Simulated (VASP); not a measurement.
# SiCl₄: convergence, excitations by TDDFT

SiCl₄, molecule in box, 5 atoms in the cell. PBE, TDDFT by the Casida equation; PAW potentials Cl, Si (PBE set). VASP 6.6.1.

Wanted: first excitation within 0.05 eV.

Kernel: local xc kernel.

POSCAR:
```
SiCl4
1.0
   12.2000000000      0.0000000000      0.0000000000
    0.0000000000     12.2000000000      0.0000000000
    0.0000000000      0.0000000000     12.2000000000
Cl Si
4 1
Direct
    0.4202786866      0.4940278703      0.6451311475
    0.6348688538      0.4040032752      0.5070819631
    0.3998278734      0.4457245908      0.3796885270
    0.5450245882      0.6562409859      0.4680983623
    0.4999999980      0.5000032777      0.5000000000
```

The series start from Conduction bands in the pairs: 36; Valence bands in the pairs: 12; Vacuum around the molecule (Å): 9; Plane-wave cutoff (eV): 260. Each series keeps the choices made before it, and each single choice may use up half of a tolerance. Times cover all steps of a run.

## Conduction bands in the pairs

| Conduction bands in the pairs | First excitation (eV) | Time (s) |
|---|---|---|
| 4 | 6.513 | 15 |
| 12 | 6.507 | 15 |
| 24 | 6.505 | 16 |
| 36 | 6.501 | 16 |
| 60 | 6.496 | 18 |
| 100 (reference) | 6.490 | 24 |

Chosen: 4, the loosest value from which every tighter one stays within half of the tolerance.

## Valence bands in the pairs

| Valence bands in the pairs | First excitation (eV) | Time (s) |
|---|---|---|
| 1 | 6.528 | 15 |
| 3 | 6.516 | 15 |
| 6 | 6.516 | 15 |
| 12 (reference) | 6.513 | 15 |

Chosen: 1.

## Vacuum around the molecule (Å)

| Vacuum around the molecule (Å) | First excitation (eV) | Time (s) |
|---|---|---|
| 6 | 6.383 | 6.1 |
| 9 | 6.528 | 15 |
| 12 (reference) | 6.533 | 31 |

Chosen: 9.

## Plane-wave cutoff (eV)

| Plane-wave cutoff (eV) | First excitation (eV) | Time (s) |
|---|---|---|
| 190 | 6.520 | 12 |
| 230 | 6.503 | 14 |
| 260 | 6.528 | 15 |
| 320 (reference) | 6.529 | 21 |

Chosen: 260.

## All choices together

| Input | First excitation (eV) |
|---|---|
| one pair of orbitals (naive) | 6.532 |
| chosen settings | 6.528 |
| reference settings throughout | 6.508 |

The tolerance is met.

## The input

INCAR.step1:
```
SYSTEM = SiCl4
ALGO = Normal
CSHIFT = 0.1
EDIFF = 1E-7
ENCUT = 260
GGA = PE
ISMEAR = 0
LASPH = .True.
LCHARG = .False.
LOPTICS = .True.
LWAVE = .True.
NBANDS = 56
NEDOS = 2000
PREC = Accurate
SIGMA = 0.02
```

INCAR.step2:
```
SYSTEM = SiCl4
ALGO = TDHF
ANTIRES = 0
CSHIFT = 0.15
EDIFF = 1E-7
ENCUT = 260
ENCUTGW = 150
GGA = PE
IBSE = 2
ISMEAR = 0
ISTART = 1
LADDER = .False.
LASPH = .True.
LCHARG = .False.
LFXC = .True.
LHARTREE = .True.
LWAVE = .False.
NBANDS = 56
NBANDSO = 1
NBANDSV = 4
NBSEEIG = 6
NOMEGA = 1000
OMEGAMAX = 25
PREC = Accurate
PRECFOCK = Fast
SIGMA = 0.02
```

KPOINTS:
```
k-points
0
Gamma
  1 1 1
```

Commands (each step's output is kept before the next begins):
```
cat potpaw_PBE.64/Cl/POTCAR potpaw_PBE.64/Si/POTCAR > POTCAR
cp INCAR.step1 INCAR
mpirun -np 4 vasp_gam > vasp.out
cp INCAR.step2 INCAR
mpirun -np 4 vasp_gam > vasp.out
```

The naive input happens to agree within the tolerance here, in 15 s.

The chosen input took VASP 6.6.1 15 s on 4 cores (Intel Xeon Platinum 8488C (Sapphire Rapids)), a shared host.
